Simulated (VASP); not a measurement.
Here is the system:

```
AlN
1.0
    0.00000     2.22255     2.22255
    2.20055     0.02201     2.20055
    2.20055     2.20055     0.02201
Al N
1 1
Direct
  0.00000   0.00000   0.00000
  0.25000   0.25000   0.25000
```

Level of theory: PBE GGA, VASP's PBE PAW potentials (set 64) (plane waves; VASP). Numerical set-up: 600 eV cut-off, 10×10×10 Γ-centred mesh, Gaussian smearing of 0.050 eV, potentials Al N.

Task: Give the stress tensor in GPa (positive for a compressed cell).

Result: 
```
-0.06   0.00   0.00
 0.00   0.00  -4.31
 0.00  -4.31   0.00
```
The pressure is its mean diagonal, -0.02 GPa.

The compound is AlN in the zinc blende structure, a metastable form; wurtzite is the usual one. This cell was strained or had an atom moved on purpose.
